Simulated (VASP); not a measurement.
From VASP inputs to the unnamed code: KCdCl3 (cubic perovskite)

INCAR

```
IBRION = -1
GGA = PE
LASPH = .TRUE.
SIGMA = 0.02
LREAL = .FALSE.
NELM = 120
NSW = 0
PREC = Accurate
LWAVE = .FALSE.
ISMEAR = -1
ISIF = 2
LCHARG = .FALSE.
ENCUT = 520
NBANDS = 29
EDIFF = 1E-7
```

KPOINTS

```
KPOINTS created by Atomic Simulation Environment
0
Gamma
6 6 6
0 0 0
```

KPOINTS_OPT

```
special points
4
Reciprocal
0.0000000000 0.0000000000 0.0000000000 1
0.0000000000 0.5000000000 0.0000000000 1
0.5000000000 0.5000000000 0.0000000000 1
0.5000000000 0.5000000000 0.5000000000 1
```

POSCAR

```
K  Cd Cl
 1.0000000000000000
     5.1909087164597487    0.0000000000000000    0.0000000000000000
    -0.0000000000000000    5.1909087164597487    0.0000000000000000
     0.0000000000000000    0.0000000000000000    5.1909087164597487
 K   Cd  Cl
   1   1   3
Cartesian
 -0.0000000000000000  0.0000000000000000  0.0000000000000000
  2.5954543582298744  2.5954543582298744  2.5954543582298744
  2.5954543582298744  2.5954543582298744  0.0000000000000000
  2.5954543582298744  0.0000000000000000  2.5954543582298744
  0.0000000000000000  2.5954543582298744  2.5954543582298744
```

VASP ran with the recommended PBE PAW datasets (42 valence electrons in the cell).

Translate these files to an unnamed-code input.



```yaml
crystal:
  lattice:
    - [5.1909087165, 0.0, 0.0]
    - [0.0, 5.1909087165, 0.0]
    - [0.0, 0.0, 5.1909087165]
  atoms:
    - { symbol: K, position: [0.0, 0.0, 0.0] }
    - { symbol: Cd, position: [0.5, 0.5, 0.5] }
    - { symbol: Cl, position: [0.5, 0.5, 0.0] }
    - { symbol: Cl, position: [0.5, 0.0, 0.5] }
    - { symbol: Cl, position: [0.0, 0.5, 0.5] }
kpoints:
  mp_grid: { grid: [6, 6, 6] }
  band_path:
    path: [[0.0, 0.0, 0.0], [0.0, 0.5, 0.0], [0.5, 0.5, 0.0], [0.5, 0.5, 0.5]]
    npoints: 1
hamiltonian:
  xc: pbe
scf:
  occupations: { method: fermi_dirac, width: 0.02 }
  n_extra_bands: 5
output:
  forces: true
  stress: true
  eigenvalues: true
```

Other inputs would serve too.

```csv
,VASP,unnamed code
gap between bands v and c,1.85 eV,1.86 eV
least direct gap,2.59 eV,2.60 eV
pressure,1.3 GPa,1.2 GPa
```

Datasets and cutoffs are each program's own. VASP's cell holds 42 valence electrons and the unnamed code's 50. The unnamed code's stress includes a Pulay correction; VASP's doesn't.

Cost: the PBE single point behind this (5 atoms in its input) needed 67 s of wall time on one MPI rank of Intel Xeon Platinum 8488C. Command: `mpirun -np 1 vasp_std`. The host was shared with other jobs, which can slow a run.
